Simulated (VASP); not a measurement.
# TiAs (F-43m) in VASP: notebook

Runs on TiAs. Level: PBEsol. Tasks: single point.

Everything below comes from runs of VASP 6.6.1. Logs are shortened: lines on timing, memory, paths and dates and some standing lists are left out, and cuts for length are marked.

## (1) The cell of the first run

Symmetry: F-43m, No. 216, cubic system. The conventional cell has a = 5.158 Å, b = 5.158 Å, c = 5.158 Å, α = 90.00°, β = 90.00°, γ = 90.00°. Within 3.0 Å of Ti (site symmetry -43m) lie 4 As at 2.23 Å. Within 3.0 Å of As (site symmetry -43m) lie 4 Ti at 2.23 Å.

## (2) Single point, PBEsol

Input file INCAR:

```
  PREC = Accurate
  ENCUT = 520
  EDIFF = 1E-6
  ISMEAR = 0
  SIGMA = 0.05
  LREAL = False
  LASPH = True
  NELM = 80
  ALGO = Normal
  ISIF = 2
  LWAVE = False
  LCHARG = True
  GGA = PS
  LELF = True
  LVHAR = True
  NBANDS = 16
```

Input file KPOINTS:

```
regular mesh
0
Gamma
  10 10 10
```

Input file POSCAR:

```
TiAs
1.0
    0.0000000000      2.5788220490      2.5788220490
    2.5788220490      0.0000000000      2.5788220490
    2.5788220490      2.5788220490      0.0000000000
Ti As
1 1
Direct
    0.0000000000      0.0000000000      0.0000000000
    0.2500000000      0.2500000000      0.2500000000
```

Potentials or basis: VASP PAW PBE potentials, release 64 (Ti_sv, As).

Command:

```bash
cat potpaw_PBE.64/Ti_sv/POTCAR potpaw_PBE.64/As/POTCAR > POTCAR
mpirun -np 1 vasp_std > vasp.out
```

OUTCAR:

```text
PREC = Accurate
   ENCUT = 520
   EDIFF = 1E-6
   ISMEAR = 0
   LREAL = False
   LASPH = True
   NELM = 80
   ISIF = 2
   GGA = PS

 ion  position               nearest neighbor table
   1  0.000  0.000  0.000-   2 2.23   2 2.23   2 2.23   2 2.23
   2  0.250  0.250  0.250-   1 2.23   1 2.23   1 2.23   1 2.23

  LATTYP: Found a face centered cubic cell.
 ALAT       =     5.1576440980

  Lattice vectors:

 A1 = (   0.0000000000,   2.5788220490,   2.5788220490)
 A2 = (   2.5788220490,   0.0000000000,   2.5788220490)
 A3 = (   2.5788220490,   2.5788220490,   0.0000000000)

Analysis of symmetry for initial positions (statically):
=====================================================================
 Subroutine PRICEL returns:
 Original cell was already a primitive cell.

 Routine SETGRP: Setting up the symmetry group for a
 face centered cubic supercell.

 Subroutine GETGRP returns: Found 24 space group operations
 (whereof 24 operations were pure point group operations)
 out of a pool of 48 trial point group operations.

The static configuration has the point symmetry T_d .

Analysis of symmetry for dynamics (positions and initial velocities):
=====================================================================
 Subroutine PRICEL returns:
 Original cell was already a primitive cell.

 Routine SETGRP: Setting up the symmetry group for a
 face centered cubic supercell.

 Subroutine GETGRP returns: Found 24 space group operations
 (whereof 24 operations were pure point group operations)
 out of a pool of 48 trial point group operations.

The dynamic configuration has the point symmetry T_d .

 Subroutine INISYM returns: Found 24 space group operations
 (whereof 24 operations are pure point group operations),
 and found     1 'primitive' translations

----------------------------------------------------------------------------------------

                                     Primitive cell

  volume of cell :      34.3000

  direct lattice vectors                    reciprocal lattice vectors
     0.000000000  2.578822049  2.578822049    -0.193886973  0.193886973  0.193886973
     2.578822049  0.000000000  2.578822049     0.193886973 -0.193886973  0.193886973
     2.578822049  2.578822049  0.000000000     0.193886973  0.193886973 -0.193886973

  length of vectors
     3.647005117  3.647005117  3.647005117     0.335822087  0.335822087  0.335822087

  position of ions in fractional coordinates (direct lattice)
     0.000000000  0.000000000  0.000000000
     0.250000000  0.250000000  0.250000000

  ion indices of the primitive-cell ions
   primitive index   ion index
                 1           1
                 2           2

----------------------------------------------------------------------------------------

 KPOINTS: regular mesh

Automatic generation of k-mesh.
 Grid dimensions read from file:
 generate k-points for:   10   10   10

 Generating k-lattice:

  Cartesian coordinates                     Fractional coordinates (reciprocal lattice)
    -0.019388697  0.019388697  0.019388697     0.100000000  0.000000000  0.000000000
     0.019388697 -0.019388697  0.019388697     0.000000000  0.100000000  0.000000000
     0.019388697  0.019388697 -0.019388697     0.000000000  0.000000000  0.100000000

  Length of vectors
     0.033582209  0.033582209  0.033582209

  Shift w.r.t. Gamma in fractional coordinates (k-lattice)
     0.000000000  0.000000000  0.000000000

 Subroutine IBZKPT returns following result:
 ===========================================

 Found     47 irreducible k-points:

 Following reciprocal coordinates:
            Coordinates               Weight
  0.000000  0.000000  0.000000      1.000000
  0.100000  0.000000  0.000000      8.000000
  0.200000  0.000000  0.000000      8.000000
  0.300000  0.000000  0.000000      8.000000
  0.400000  0.000000  0.000000      8.000000
  0.500000  0.000000  0.000000      4.000000
[... 16 lines left out ...]
  0.300000  0.300000  0.000000      6.000000
  0.400000  0.300000  0.000000     24.000000
 [... further k-points ...]
   k-points           NKPTS =     47   k-points in BZ     NKDIM =     47   number of bands    NBANDS=     16
   number of dos      NEDOS =    301   number of ions     NIONS =      2
   total plane-waves  NPLWV =  21952
   dimension x,y,z NGX =    28 NGY =   28 NGZ =   28
   dimension x,y,z NGXF=    56 NGYF=   56 NGZF=   56
   ions per type =               1   1
   NGX,Y,Z   is equivalent  to a cutoff of  12.76, 12.76, 12.76 a.u.
   NGXF,Y,Z  is equivalent  to a cutoff of  25.53, 25.53, 25.53 a.u.
 SYSTEM =  unknown system
   PREC   = accura    normal or accurate (medium, high low for compatibility)
   ISTART =      0    job   : 0-new  1-cont  2-samecut
   ICHARG =      2    charge: 1-file 2-atom 10-const
   ISPIN  =      1    spin polarized calculation?
   LNONCOLLINEAR =      F non collinear calculations
   LSORBIT =      F    spin-orbit coupling
   LASPH  =      T    aspherical Exc in radial PAW
   ENCUT  =  520.0 eV  38.22 Ry    6.18 a.u.   6.78  6.78  6.78*2*pi/ulx,y,z
   NELM   =     80;   NELMIN=  2; NELMDL= -5     # of ELM steps
   EDIFF  = 0.1E-05   stopping-criterion for ELM
   LREAL  =      F    real-space projection
   EDIFFG = 0.1E-04   stopping-criterion for IOM
   NSW    =      0    number of steps for IOM
   IBRION =     -1    ionic relax: 0-MD 1-quasi-New 2-CG
   NFREE  =      0    steps in history (QN), initial steepest desc. (CG)
   ISIF   =      2    stress and relaxation
   ISYM   =      2    0-nonsym 1-usesym 2-fastsym
   POTIM  = 0.5000    time-step for ionic-motion
   TEBEG  =    0.0;   TEEND  =   0.0 temperature during run
   PSTRESS=    0.0 pullay stress
   NELECT =      17.0000    total number of electrons
   NUPDOWN=      -1.0000    fix difference up-down
   EMIN   =  10.00;   EMAX   =-10.00  energy-range for DOS
   EFERMI =   0.00;   METHOD = LEGACY
   ISMEAR =     0;   SIGMA  =   0.05  broadening in eV -4-tet -1-fermi 0-gaus
   EFERMI_NEDOS =   21; number of points for ismear=-14 and -15
   IALGO  =     38    algorithm
   IMIX   =      4    mixing-type and parameters
     AMIX     =   0.40;   BMIX     =  1.00
     AMIX_MAG =   1.60;   BMIX_MAG =  1.00
  volume/ion in A,a.u.               =      17.15       115.73
  Fermi-wavevector in a.u.,A,eV,Ry     =   1.295567  2.448266 22.837283  1.678493
  Thomas-Fermi vector in A             =   2.427078
   LORBIT       =      0    0 simple, 1 ext, 2 COOP (PROOUT), +10 PAW based schemes
   GGA     = PS    functional components
   LHFCALC =     F    Hartree Fock is set to
   AEXX    =    0.0000 exact exchange contribution
   IVDW    =     0    specifies the selected vdW correction
   LEPSILON=     F    determine dielectric tensor
   LRPA    =     F    only Hartree local field effects (RPA)
 non-spin polarized calculation
 Gauss-broadening in eV      SIGMA  =   0.05
  energy-cutoff  :      520.00
  volume of cell :       34.30
 maximum number of plane-waves:       941
   NGX = 13   NGY = 13   NGZ = 13

 number of electron      16.9999998 magnetization

 Free energy of the ion-electron system (eV)
  ---------------------------------------------------
  ext. energy  EPLUGINS =         0.00000000
  ---------------------------------------------------
  free energy    TOTEN  =       -12.67110571 eV

  energy without entropy =      -12.66865592  energy(sigma->0) =      -12.66988081

 E-fermi :   7.4327     XC(G=0): -11.1508

 val. band max:        7.3287498644   @ k =   0.4000   0.2000   0.0000
 cond. band min:       7.4351626790   @ k =  -0.3000   0.3000   0.1000
 fundamental gap:      0.1064128146
 Fermi energy:         7.4326949132

 k-point     1 :       0.0000    0.0000    0.0000
  band No.  band energies     occupation
      1     -49.2240      2.00000
      2     -25.6536      2.00000
      3     -25.6536      2.00000
      4     -25.6536      2.00000
      5      -5.2716      2.00000
      6       4.3587      2.00000
[... 8 lines left out ...]
     15      16.9271      0.00000
     16      16.9272      0.00000

 k-point     2 :       0.1000    0.0000    0.0000
  band No.  band energies     occupation
      1     -49.2228      2.00000
      2     -25.6669      2.00000
      3     -25.6555      2.00000
      4     -25.6555      2.00000
      5      -5.1401      2.00000
      6       4.1281      2.00000
[... 8 lines left out ...]
     15      16.7272      0.00000
     16      17.1089      0.00000

 k-point     3 :       0.2000    0.0000    0.0000
  band No.  band energies     occupation
      1     -49.2196      2.00000
      2     -25.7017      2.00000
      3     -25.6606      2.00000
      4     -25.6606      2.00000
      5      -4.7766      2.00000
      6       3.5926      2.00000
[... 8 lines left out ...]
     15      16.3412      0.00000
     16      17.4924      0.00000

 k-point     4 :       0.3000    0.0000    0.0000
  band No.  band energies     occupation
      1     -49.2156      2.00000
      2     -25.7444      2.00000
      3     -25.6669      2.00000
      4     -25.6669      2.00000
      5      -4.2791      2.00000
      6       3.0140      2.00000
[... 8 lines left out ...]
     15      16.9126      0.00000
     16      17.7128      0.00000
[... 324 lines left out ...]
 k-point    22 :      -0.2000    0.2000    0.0000
  band No.  band energies     occupation
      1     -49.2142      2.00000
      2     -25.7406      2.00000
      3     -25.6901      2.00000
      4     -25.6667      2.00000
      5      -4.1097      2.00000
      6       3.1321      2.00000
[... 8 lines left out ...]
     15      15.9228      0.00000
     16      18.2019      0.00000

 k-point    23 :       0.3000    0.3000    0.0000
  band No.  band energies     occupation
      1     -49.2128      2.00000
      2     -25.7442      2.00000
      3     -25.6862      2.00000
      4     -25.6862      2.00000
      5      -3.9404      2.00000
      6       2.7342      2.00000
[... 8 lines left out ...]
     15      15.9325      0.00000
     16      20.1825      0.00000

 k-point    24 :       0.4000    0.3000    0.0000
  band No.  band energies     occupation
      1     -49.2102      2.00000
      2     -25.7640      2.00000
      3     -25.6956      2.00000
      4     -25.6920      2.00000
      5      -3.5785      2.00000
      6       2.5206      2.00000
[... 8 lines left out ...]
     15      16.0417      0.00000
     16      20.2324      0.00000

 [... further k-points ...]

------------------------ aborting loop because EDIFF is reached ----------------------------------------

  FORCE on cell =-STRESS in cart. coord.  units (eV):
  Direction    XX          YY          ZZ          XY          YZ          ZX
  --------------------------------------------------------------------------------------
  -------------------------------------------------------------------------------------
  Total        9.1527214      9.1527214      9.1527214      0.0000000      0.0000000      0.0000000
  in kB      427.5301090    427.5301090    427.5301090      0.0000000      0.0000000      0.0000000
  external PRESSURE =     427.5301090 kB  Pullay stress =       0.0000000 kB

 VOLUME and BASIS-vectors are now :
 -----------------------------------------------------------------------------
  energy-cutoff  :      520.00
  volume of cell :       34.30
      direct lattice vectors                 reciprocal lattice vectors
     0.000000000  2.578822049  2.578822049    -0.193886973  0.193886973  0.193886973
     2.578822049  0.000000000  2.578822049     0.193886973 -0.193886973  0.193886973
     2.578822049  2.578822049  0.000000000     0.193886973  0.193886973 -0.193886973

 POSITION                                       TOTAL-FORCE (eV/Angst)
 -----------------------------------------------------------------------------------
      0.00000      0.00000      0.00000        -0.000000     -0.000000     -0.000000
      1.28941      1.28941      1.28941         0.000000      0.000000      0.000000
 -----------------------------------------------------------------------------------
    total drift:                                0.000001      0.000001      0.000001

  FREE ENERGIE OF THE ION-ELECTRON SYSTEM (eV)
  ---------------------------------------------------
  free  energy   TOTEN  =       -12.6711057115 eV

  energy  without entropy=      -12.6686559183  energy(sigma->0) =      -12.66988081
```

Run time: 36 s. Hardware: 1 thread of AMD EPYC 7R13, shared host; peak memory 0.14 GiB.

Results:

| Quantity | Value |
| --- | --- |
| Free energy | -12.6711 eV |
| Pressure | 42.8 GPa |
| Band gap on the k mesh | zero (an odd number of electrons rules out a gap without spin polarisation) |

Caveat: the cell stands under pressure; the PAW data sets were made with another functional, which shifts forces and pressure a little.

## (3) Single point, PBEsol (19.21 Å³/atom)

This run uses another cell than the first one, of 19.21 Å³/atom.

Input file INCAR:

```
PREC = Accurate ; ENCUT = 520
EDIFF = 1E-6 ; ISMEAR = 0
SIGMA = 0.05 ; LREAL = False
LASPH = True ; NELM = 100
ALGO = Normal ; ISIF = 2
LWAVE = False ; LCHARG = False
GGA = PS ; NBANDS = 16
```

KPOINTS is that of step 2.

Input file POSCAR:

```
TiAs
1.0
    0.0000000000      2.6781036558      2.6781036558
    2.6781036558      0.0000000000      2.6781036558
    2.6781036558      2.6781036558      0.0000000000
Ti As
1 1
Direct
    0.0000000000      0.0000000000      0.0000000000
    0.2500000000      0.2500000000      0.2500000000
```

Potentials or basis: VASP PAW PBE potentials, release 64 (Ti_sv, As).

Command:

```bash
cat potpaw_PBE.64/Ti_sv/POTCAR potpaw_PBE.64/As/POTCAR > POTCAR
mpirun -np 1 vasp_std > vasp.out
```

Run time: 40 s. Hardware: 1 thread of AMD EPYC 7R13, shared host; peak memory 0.14 GiB.

It converged, with:

| Item | Value |
| --- | --- |
| Free energy | -13.4716 eV |
| Pressure | 21.2 GPa |
| Band gap on the k mesh | zero (an odd number of electrons rules out a gap without spin polarisation) |

Levels at points of the mesh, in eV from the Fermi level:
```
           k point  band 5  band 6  band 7  band 8  band 9  band 10  band 11  band 12
(0.00, 0.00, 0.00)  -12.26   -2.86   -2.86   -2.86    0.54     0.54     3.99     6.06
(0.50, 0.00, 0.00)  -10.89   -4.72   -2.52   -2.52    0.85     0.85     1.12     3.76
(0.50, 0.50, 0.00)  -10.43   -4.92   -1.77   -1.77   -0.90     1.18     1.41     1.64
```

Caveat: the cell stands under pressure; the PAW data sets were made with another functional, which shifts forces and pressure a little.

## (4) Single point, PBEsol (21.51 Å³/atom)

This run uses another cell than the first one, of 21.51 Å³/atom.

Input file INCAR:

```
  PREC = Accurate
  ENCUT = 520
  EDIFF = 1E-6
  ISMEAR = 0
  SIGMA = 0.05
  LREAL = F
  LASPH = T
  NELM = 80
  ALGO = Normal
  ISIF = 2
  LWAVE = F
  LCHARG = F
  GGA = PS
  NBANDS = 16
```

KPOINTS is that of step 3.

Input file POSCAR:

```
TiAs
1.0
    0.0000000000      2.7812074874      2.7812074874
    2.7812074874      0.0000000000      2.7812074874
    2.7812074874      2.7812074874      0.0000000000
Ti As
1 1
Direct
    0.0000000000      0.0000000000      0.0000000000
    0.2500000000      0.2500000000      0.2500000000
```

Command:

```bash
cat potpaw_PBE.64/Ti_sv/POTCAR potpaw_PBE.64/As/POTCAR > POTCAR
mpirun -np 1 vasp_std > vasp.out
```

Wall time 56 s (1 thread of AMD EPYC 7R13, shared host); peak memory 0.16 GiB.

The run converged. Its results:

* Free energy: -13.8524 eV
* Pressure: 6.5 GPa
* Band gap on the k mesh: zero (an odd number of electrons rules out a gap without spin polarisation)

Levels at points of the mesh, in eV from the Fermi level:
| k point | band 4 | band 5 | band 6 | band 7 | band 8 | band 9 | band 10 | band 11 | band 12 | band 13 |
| --- | --- | --- | --- | --- | --- | --- | --- | --- | --- | --- |
| (0.00, 0.00, 0.00) | -33.54 | -11.82 | -2.66 | -2.66 | -2.66 | 0.46 | 0.46 | 3.35 | 5.26 | 5.26 |
| (0.50, 0.00, 0.00) | -33.55 | -10.70 | -4.41 | -2.36 | -2.36 | 0.71 | 0.71 | 0.90 | 3.24 | 3.24 |
| (0.50, 0.50, 0.00) | -33.56 | -10.32 | -4.52 | -1.80 | -1.80 | -0.72 | 1.00 | 1.10 | 1.42 | 1.42 |

Caveat: the cell stands under pressure; the PAW data sets were made with another functional, which shifts forces and pressure a little.

(Continued in part 2 of 2.)

The gap in the log of VASP goes by the Fermi energy; the results here count the filled bands.